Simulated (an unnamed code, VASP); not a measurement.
# Zn4Se3S (ordered alloy, x = 0.75, built in the cubic cell of 8 atoms (invented)): VASP beside the unnamed code

Aim: how closely do two programs agree when they are given the same cell, functional and k mesh? The cell is generated by rule, not measured, and may not be a known phase. The cell is taken from a series of runs on this material, whose earlier steps may have relaxed, scaled, displaced or heated it; both programs get it as it stands.

Calculated with the unnamed code; plane waves, with VASP 6.6.1 beside it; r2SCAN.

### 1. Set-up

It takes space group P-43m (No. 215, cubic). Conventional cell: a = 5.597 Å, b = 5.597 Å, c = 5.597 Å, α = 90.00°, β = 90.00°, γ = 90.00°. Nearest to Se lie 4 Zn at 2.45 Å. Nearest to S lie 4 Zn at 2.36 Å. Zn has 1 S at 2.36 Å and 3 Se at 2.45 Å nearest. Farther neighbours and most contacts between anions are not listed.

### 2. VASP: relaxation of cell and atoms, r2SCAN

The relaxed volume is the usual yardstick between codes: in a stiff, nearly cubic crystal its relative difference is about their pressure difference at one cell divided by the bulk modulus.

Lines of VASP's logs that name or quote its potential files are left out.

Input file INCAR:

```
SYSTEM = Zn4Se3S
PREC = Accurate
ENCUT = 550
EDIFF = 1E-07
NELM = 120
ISMEAR = 0
SIGMA = 0.01
LREAL = .FALSE.
ALGO = Normal
METAGGA = R2SCAN
LASPH = .TRUE.
NBANDS = 44
LORBIT = 11
LWAVE = .FALSE.
LCHARG = .FALSE.
ISIF = 3
IBRION = 2
NSW = 80
EDIFFG = -0.005
GGA_COMPAT = .FALSE.
NELMIN = 4
EFERMI = MIDGAP
LMIXTAU = .TRUE.
KPAR = 2
```

Input file POSCAR:

```
Zn4Se3S
1.0
    5.5969700000      0.0000000000      0.0000000000
    0.0000000000      5.5969700000      0.0000000000
    0.0000000000      0.0000000000      5.5969700000
Se S Zn
3 1 4
Direct
    0.0000000000      0.0000000000      0.5000000000
    0.0000000000      0.5000000000      0.0000000000
    0.5000000000      0.0000000000      0.0000000000
    0.5000000000      0.5000000000      0.5000000000
    0.2565220110      0.2565220110      0.7434781677
    0.2565220110      0.7434781677      0.2565220110
    0.7434781677      0.2565220110      0.2565220110
    0.7434781677      0.7434781677      0.7434781677
```

Input file KPOINTS:

```
Automatic mesh
0
Gamma
4 4 4
0 0 0
```

Potentials, in the order of the species: Se, S and Zn (PBE family, release 64).

Launch:

```sh
> mpirun -np 2 vasp_std
```

Numbers of over 12 decimals in the logs are rounded to 6 here.

Output:

```text
[banner, memory and clock lines left out]
running    2 mpi-ranks, on    1 nodes
 distrk:  each k-point on    1 cores,    2 groups
 distr:  one band on    1 cores,    1 groups

 POSCAR found type information on POSCAR SeS Zn
 POSCAR found :  3 types and       8 ions
|                                                                             |
|               ----> ADVICE to this user running VASP <----                  |
|                                                                             |
|     You enforced a specific xc type in the INCAR file but a different       |
|     [... a line on the potential file left out ...]
|     I HOPE YOU KNOW WHAT YOU ARE DOING!                                     |
|                                                                             |

 LDA part: xc-table for (None), standard interpolation
 POSCAR, INCAR and KPOINTS ok, starting setup
 FFT: planning ... GRIDC
 FFT: planning ... GRID_SOFT
 FFT: planning ... GRID
 WAVECAR not read
 entering main loop
       N       E                     dE             d eps       ncg     rms          rms(c)
DAV:   1     0.520912334338E+03    0.52091E+03   -0.34948E+04   880   0.204E+03
DAV:   2    -0.244149295653E+02   -0.54533E+03   -0.52928E+03   880   0.456E+02
DAV:   3    -0.101363495528E+03   -0.76949E+02   -0.76004E+02   960   0.160E+02
DAV:   4    -0.104914814975E+03   -0.35513E+01   -0.35372E+01  1052   0.330E+01
DAV:   5    -0.104951902524E+03   -0.37088E-01   -0.37060E-01  1016   0.339E+00    0.112E+01
DAV:   6    -0.969866703004E+02    0.79652E+01   -0.70428E+00  1108   0.486E+01    0.103E+01
DAV:   7    -0.926622007323E+02    0.43245E+01   -0.19778E+00   920   0.130E+01    0.495E+00
DAV:   8    -0.933401203381E+02   -0.67792E+00   -0.15310E+00   908   0.658E+00    0.145E+00
DAV:   9    -0.935324569184E+02   -0.19234E+00   -0.27880E-01   896   0.355E+00    0.102E+00
DAV:  10    -0.933193374993E+02    0.21312E+00   -0.17071E-01   896   0.294E+00    0.509E-01
DAV:  11    -0.935238002266E+02   -0.20446E+00   -0.17853E-01   888   0.291E+00    0.167E-01
DAV:  12    -0.935234286299E+02    0.37160E-03   -0.24661E-02   932   0.941E-01    0.126E-01
DAV:  13    -0.935324932375E+02   -0.90646E-02   -0.67170E-03   984   0.505E-01    0.105E-01
DAV:  14    -0.935345430826E+02   -0.20498E-02   -0.46574E-03   896   0.512E-01    0.642E-02
DAV:  15    -0.935357822830E+02   -0.12392E-02   -0.17341E-03   904   0.265E-01    0.239E-02
DAV:  16    -0.935357779000E+02    0.43829E-05   -0.18951E-04   984   0.826E-02    0.281E-02
DAV:  17    -0.935360294537E+02   -0.25155E-03   -0.34092E-04   896   0.130E-01    0.839E-03
DAV:  18    -0.935360675840E+02   -0.38130E-04   -0.40142E-05   904   0.522E-02    0.441E-03
DAV:  19    -0.935360703623E+02   -0.27783E-05   -0.21185E-06   976   0.130E-02    0.133E-03
DAV:  20    -0.935360685047E+02    0.18576E-05   -0.70739E-07   912   0.785E-03    0.131E-03
DAV:  21    -0.935360691523E+02   -0.64760E-06   -0.36417E-07   756   0.403E-03    0.192E-03
DAV:  22    -0.935360692786E+02   -0.12631E-06   -0.35388E-08   480   0.131E-03    0.150E-03
DAV:  23    -0.935360693522E+02   -0.73567E-07   -0.77889E-09   464   0.872E-04
   1 F= -.93536069E+02 E0= -.93536069E+02  d E =-.935361E+02
 curvature:   0.00 expect dE= 0.000E+00 dE for cont linesearch  0.000E+00
 trial: gam= 0.00000 g(F)=  0.122E-04 g(S)=  0.714E-05 ort = 0.000E+00 (trialstep = 0.100E+01)
 search vector abs. value=  0.194E-04
 bond charge predicted
       N       E                     dE             d eps       ncg     rms          rms(c)
DAV:   1    -0.935361537011E+02   -0.84422E-04   -0.42294E-03  1100   0.556E-01    0.737E-02
DAV:   2    -0.935360406736E+02    0.11303E-03   -0.49912E-04  1088   0.304E-01    0.274E-02
DAV:   3    -0.935360420274E+02   -0.13537E-05   -0.17712E-05   944   0.230E-02    0.144E-02
DAV:   4    -0.935360453380E+02   -0.33106E-05   -0.96763E-06   896   0.178E-02    0.499E-03
DAV:   5    -0.935360508534E+02   -0.55154E-05   -0.45281E-06   896   0.136E-02    0.250E-03
DAV:   6    -0.935360526367E+02   -0.17834E-05   -0.16264E-06   896   0.935E-03    0.991E-04
DAV:   7    -0.935360538026E+02   -0.11658E-05   -0.55055E-07   840   0.629E-03    0.701E-04
DAV:   8    -0.935360534738E+02    0.32880E-06   -0.94420E-08   592   0.264E-03    0.251E-04
DAV:   9    -0.935360536993E+02   -0.22556E-06   -0.22760E-08   468   0.115E-03    0.109E-04
DAV:  10    -0.935360537443E+02   -0.44995E-07   -0.16167E-09   464   0.318E-04
   2 F= -.93536054E+02 E0= -.93536054E+02  d E =0.156078E-04
 trial-energy change:    0.000016  1 .order   -0.000012   -0.000019   -0.000004
 step:   1.2651(harm=  1.2651)  dis= 0.00028  next Energy=   -93.536082 (dE=-0.123E-04)
 reached required accuracy - stopping structural energy minimisation
```

OUTCAR, selected parts (step 2):

```text
ion  position               nearest neighbor table
   1  0.000  0.000  0.500-   8 2.45   7 2.45   6 2.45   5 2.45
   2  0.000  0.500  0.000-   8 2.45   7 2.45   5 2.45   6 2.45
   3  0.500  0.000  0.000-   8 2.45   6 2.45   5 2.45   7 2.45
   4  0.500  0.500  0.500-   5 2.36   6 2.36   7 2.36   8 2.36
   5  0.257  0.257  0.743-   4 2.36   3 2.45   2 2.45   1 2.45
   6  0.257  0.743  0.257-   4 2.36   3 2.45   1 2.45   2 2.45
   7  0.743  0.257  0.257-   4 2.36   2 2.45   1 2.45   3 2.45
   8  0.743  0.743  0.743-   4 2.36   2 2.45   3 2.45   1 2.45

  LATTYP: Found a simple cubic cell.
 ALAT       =     5.5969700000

 Subroutine GETGRP returns: Found 24 space group operations
 (whereof 24 operations were pure point group operations)

The static configuration has the point symmetry T_d .

 Found     10 irreducible k-points:

   k-points           NKPTS =     10   k-points in BZ     NKDIM =     10   number of bands    NBANDS=     44

   dimension x,y,z NGX =    48 NGY =   48 NGZ =   48
   dimension x,y,z NGXF=    96 NGYF=   96 NGZF=   96

   ENCUT  =  550.0 eV  40.42 Ry    6.36 a.u.  10.70 10.70 10.70*2*pi/ulx,y,z

   NELECT =      72.0000    total number of electrons

 k-points in reciprocal lattice and weights: Automatic mesh
   0.00000000  0.00000000  0.00000000       0.016
   0.25000000  0.00000000  0.00000000       0.094
   0.50000000  0.00000000  0.00000000       0.047
   0.25000000  0.25000000  0.00000000       0.188
   0.50000000  0.25000000  0.00000000       0.188
   0.50000000  0.50000000  0.00000000       0.047
   0.25000000  0.25000000  0.25000000       0.125
   0.50000000  0.25000000  0.25000000       0.188
   0.50000000  0.50000000  0.25000000       0.094
   0.50000000  0.50000000  0.50000000       0.016

 average (electrostatic) potential at core
       1 -60.1711       2 -60.1711       3 -60.1711       4 -92.3429       5 -42.4439
       6 -42.4439       7 -42.4439       8 -42.4439

 E-fermi :   2.4714

 k-point     1 :       0.0000    0.0000    0.0000
  band No.  band energies     occupation
    ...
     32      -0.7031      2.00000
     33      -0.7031      2.00000
     34       1.4635      2.00000
     35       1.4635      2.00000
     36       1.4635      2.00000
     37       3.4792      0.00000
     38       4.7498      0.00000
     39       4.7498      0.00000
     40       5.1217      0.00000
     41       5.4546      0.00000
    ...

 k-point     2 :       0.2500    0.0000    0.0000
  band No.  band energies     occupation
    ...
     32      -0.5322      2.00000
     33      -0.5322      2.00000
     34       0.2863      2.00000
     35       1.0415      2.00000
     36       1.0415      2.00000
     37       4.7389      0.00000
     38       5.1373      0.00000
     39       5.6924      0.00000
     40       5.7040      0.00000
     41       5.9704      0.00000
    ...

 k-point     3 :       0.5000    0.0000    0.0000
  band No.  band energies     occupation
    ...
     32      -1.1126      2.00000
     33       0.0117      2.00000
     34       0.0117      2.00000
     35       0.3465      2.00000
     36       0.3465      2.00000
     37       5.8397      0.00000
     38       5.9320      0.00000
     39       6.0284      0.00000
     40       6.1354      0.00000
     41       7.3480      0.00000
    ...

  Total       -0.0067271     -0.0067271     -0.0067271      0.0000000      0.0000000     -0.0000000
  in kB       -0.0614503     -0.0614503     -0.0614503      0.0000000      0.0000000     -0.0000000
  external PRESSURE =      -0.0614503 kB  Pullay stress =       0.0000000 kB

  energy-cutoff  :      550.00
  volume of cell :      175.39
      direct lattice vectors                 reciprocal lattice vectors
     5.597640507  0.000000000 -0.000000000     0.178646699  0.000000000  0.000000000
    -0.000000000  5.597640507 -0.000000000    -0.000000000  0.178646699 -0.000000000
    -0.000000000  0.000000000  5.597640507     0.000000000  0.000000000  0.178646699

 POSITION                                       TOTAL-FORCE (eV/Angst)
 -----------------------------------------------------------------------------------
     -0.00000      0.00000      2.79882        -0.000000      0.000000     -0.000000
     -0.00000      2.79882     -0.00000        -0.000000     -0.000000      0.000000
      2.79882      0.00000     -0.00000        -0.000000     -0.000000      0.000000
      2.79882      2.79882      2.79882        -0.000000     -0.000000      0.000000
      1.43570      1.43570      4.16195        -0.002434     -0.002434      0.002434
      1.43570      4.16195      1.43570        -0.002434      0.002434     -0.002434
      4.16195      1.43570      1.43570         0.002434     -0.002434     -0.002434
      4.16195      4.16195      4.16195         0.002434      0.002434      0.002434
 -----------------------------------------------------------------------------------
    total drift:                               -0.000389     -0.000389     -0.000389

  FREE ENERGIE OF THE ION-ELECTRON SYSTEM (eV)
  ---------------------------------------------------
  free  energy   TOTEN  =       -93.5360537443 eV

  energy  without entropy=      -93.5360537443  energy(sigma->0) =      -93.53605374

 reached required accuracy - stopping structural energy minimisation

 total charge
# of ion       s       p       d       tot
------------------------------------------
    1        1.430   2.492   0.031   3.953
    2        1.430   2.492   0.031   3.953
    3        1.430   2.492   0.031   3.953
    4        1.305   2.443   0.000   3.748
    5        0.508   0.451   9.807  10.767
    6        0.508   0.451   9.807  10.767
    7        0.508   0.451   9.807  10.767
    8        0.508   0.451   9.807  10.767
--------------------------------------------------
tot          7.627  11.726  39.319  58.673

[... 3 further parts left out ...]
```

CONTCAR:

```
Zn4Se3S
   1.00000000000000
     5.5976405067534021    0.0000000000000000   -0.0000000000000000
    -0.0000000000000000    5.5976405067534021   -0.0000000000000000
    -0.0000000000000000    0.0000000000000000    5.5976405067534021
  Se              S               Zn
     3     1     4
Direct
     0.0000000000000000    0.0000000000000000    0.5000000000000000
     0.0000000000000000    0.5000000000000000    0.0000000000000000
     0.5000000000000000    0.0000000000000000    0.0000000000000000
     0.5000000000000000    0.5000000000000000    0.5000000000000000
     0.2564823906775829    0.2564823906775829    0.7435177880224160
     0.2564823906775829    0.7435177880224160    0.2564823906775829
     0.7435177880224160    0.2564823906775829    0.2564823906775829
     0.7435177880224160    0.7435177880224160    0.7435177880224160
```

The run keeps the 24 symmetry operations of its start, so it cannot find a distortion of lower symmetry.

(Continued in part 2 of 2.)

[Lines on the potential files, build, host, timing and source positions are cut from VASP's logs without a mark.]

[Logs are printed without paths, hosts, clocks, repeated set-up lines and the standing remarks that a program may print on its own settings, such as how far it seeks lower states.]

[Hosts, paths, dates, database ids (printed as entryN), source tags and the programs' standing remarks are cut or masked in the printed files.]

[VASP runs that did not converge can be left out without a line of their own.]
